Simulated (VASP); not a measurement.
# Settings for SiH₂Cl₂: excited state by fixed occupations

SiH₂Cl₂, molecule in box, 5 atoms in the cell. PBE, excited states by fixed occupations; PAW potentials Cl, Si, H (PBE set). VASP 6.6.1.

Wanted: vertical excitation within 0.03 eV; triplet within 0.03 eV.

Electron moved: highest filled to lowest empty level.

POSCAR of the starting run:
```
SiH2Cl2
1.0
   10.4330000000      0.0000000000      0.0000000000
    0.0000000000     10.8590000000      0.0000000000
    0.0000000000      0.0000000000     11.5330000000
Cl Si H
2 1 2
Direct
    0.3834135300      0.4713877900      0.6271665500
    0.4061212000      0.6178285300      0.3728334500
    0.4958399700      0.5010129900      0.4851256800
    0.5164676100      0.3821714700      0.4259665500
    0.6165864700      0.5588728200      0.5234755000
```

The series start from Algorithm at fixed occupations: Damped, LDIAG false; Cutoff (eV): 430; SCF threshold (eV): 1e-5; Vacuum (Å): 8. Each series keeps the choices made before it, and each single choice may use up half of a tolerance. Times cover all steps of a run.

## Algorithm at fixed occupations

| Algorithm at fixed occupations | Vertical excitation (eV) | Triplet (eV) | Time (s) |
|---|---|---|---|
| Damped, LDIAG false | 6.478 | 6.428 | 60 |
| All, LDIAG false | 6.478 | 6.428 | 69 |
| VeryFast, LDIAG false | 6.478 | 6.428 | 85 |
| Normal | 6.478 | 6.428 | 77 |

Chosen: Damped, LDIAG false; no other choice that stays within half of the tolerance saves 30 % of the time.

## Cutoff (eV)

| Cutoff (eV) | Vertical excitation (eV) | Triplet (eV) | Time (s) |
|---|---|---|---|
| 300 | 6.473 | 6.423 | 35 |
| 360 | 6.476 | 6.426 | 46 |
| 430 | 6.478 | 6.428 | 60 |
| 520 | 6.479 | 6.429 | 78 |
| 650 (reference) | 6.479 | 6.429 | 95 |

Chosen: 300, the loosest value from which every tighter one stays within half of the tolerance.

## SCF threshold (eV)

| SCF threshold (eV) | Vertical excitation (eV) | Triplet (eV) | Time (s) |
|---|---|---|---|
| 0.0001 | 6.473 | 6.423 | 28 |
| 1e-5 | 6.473 | 6.423 | 35 |
| 1e-6 (reference) | 6.473 | 6.423 | 38 |

Chosen: 0.0001.

## Vacuum (Å)

| Vacuum (Å) | Vertical excitation (eV) | Triplet (eV) |
|---|---|---|
| 6 | 6.467 | 6.423 |
| 8 | 6.473 | 6.423 |
| 10 | 6.471 | 6.419 |
| 12 (reference) | 6.470 | 6.418 |

Chosen: 6.

## All choices together

| Input | Vertical excitation (eV) | Triplet (eV) |
|---|---|---|
| fixed occupations from random orbitals, ALGO = Normal, at the starting cutoff and vacuum (naive) | 6.478 | 6.428 |
| chosen settings | 6.467 | 6.423 |
| reference settings throughout | 6.476 | 6.425 |

The tolerance is met.

## The input

INCAR.step1:
```
ALGO = Normal
EDIFF = 1E-4
ENCUT = 300
GGA = PE
ISMEAR = 0
ISPIN = 2
ISYM = 0
LASPH = T
LCHARG = F
LMAXMIX = 4
LORBIT = 11
LREAL = F
LWAVE = T
MAGMOM = 5*0
NBANDS = 18
NELM = 200
NUPDOWN = 0
PREC = Accurate
SIGMA = 0.01
```

INCAR.step2:
```
ALGO = Damped
EDIFF = 1E-4
ENCUT = 300
FERDO = 9*1 1*0 1*1 9*0
FERWE = 10*1 10*0
GGA = PE
ISMEAR = -2
ISPIN = 2
ISTART = 1
ISYM = 0
LASPH = T
LCHARG = F
LDIAG = F
LMAXMIX = 4
LORBIT = 11
LREAL = F
LWAVE = F
MAGMOM = 5*0
NBANDS = 20
NELM = 300
PREC = Accurate
SIGMA = 0.01
TIME = 0.4
```

INCAR.step3, as INCAR.step2 but for:
```
- FERDO = 9*1 1*0 1*1 9*0
- FERWE = 10*1 10*0
+ FERDO = 9*1 11*0
+ FERWE = 11*1 9*0
```

KPOINTS:
```
k-points
0
Gamma
  1 1 1
```

POSCAR:
```
SiH2Cl2
1.0
    8.4330000000      0.0000000000      0.0000000000
    0.0000000000      8.8590000000      0.0000000000
    0.0000000000      0.0000000000      9.5330000000
Cl Si H
2 1 2
Direct
    0.3557621600      0.4649283200      0.6538449400
    0.3838555200      0.6444293900      0.3461550600
    0.4948533100      0.5012416800      0.4820051800
    0.5203733100      0.3555706100      0.4104350000
    0.6442378400      0.5721639000      0.5284004400
```

Commands (each step's output is kept before the next begins):
```
cat potpaw_PBE.64/Cl/POTCAR potpaw_PBE.64/Si/POTCAR potpaw_PBE.64/H/POTCAR > POTCAR
cp INCAR.step1 INCAR
mpirun -np 4 vasp_gam > vasp.out
cp WAVECAR WAVECAR.0
cp INCAR.step2 INCAR
mpirun -np 4 vasp_gam > vasp.out
cp WAVECAR.0 WAVECAR
cp INCAR.step3 INCAR
mpirun -np 4 vasp_gam > vasp.out
```

The naive input happens to agree within the tolerance here, in 92 s.

Limits: The excited determinant mixes singlet and triplet.

The chosen input took VASP 6.6.1 14 s on 4 cores (Intel Xeon 6975P-C (Granite Rapids)), a shared host.
